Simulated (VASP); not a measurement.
Level of theory: PBEsol GGA, VASP's PBE PAW potentials (set 64) (plane waves; VASP 6.6.1). For the alloy's cell: Settings: 520 eV cut-off, 5×5×9 Γ-centred mesh, tetrahedra with Blöchl corrections, potentials In_d N Al.

| end member | E (eV/atom) | V (Å³/atom) | gap (eV) |
|---|---|---|---|
| AlN (zinc blende) | -7.8057 | 10.49 | 3.18 |
| InN (zinc blende) | -5.7788 | 15.52 | 0.00 |

An ordered cell with a fraction 0.25 of the second end member relaxes to

```
CELL_PARAMETERS angstrom
     -0.00904     4.53214     4.53433
      4.53214    -0.00904     4.53433
      2.26155     2.26155     0.00000
ATOMIC_POSITIONS crystal
  In 0.99887 0.99887 0.00226
  N  0.14565 0.14565 0.20871
  N  0.13407 0.59667 0.26926
  N  0.59667 0.13407 0.26926
  N  0.62532 0.62532 0.24936
  Al 0.00163 0.49910 0.99927
  Al 0.49910 0.00163 0.99927
  Al 0.49870 0.49870 0.00261
```

Unless said otherwise, spin-orbit coupling is left out, though it shifts the bands of the heavy elements here.

Question: Estimate the mixing energy, the deviation from a linear volume and the gap.

Answer: Its energy is -7.2276 eV/atom, so the mixing energy is 71 meV/atom. The volume of 11.64 Å³/atom lies -0.9 % from the linear mean. The cell is gapped, 1.90 eV.
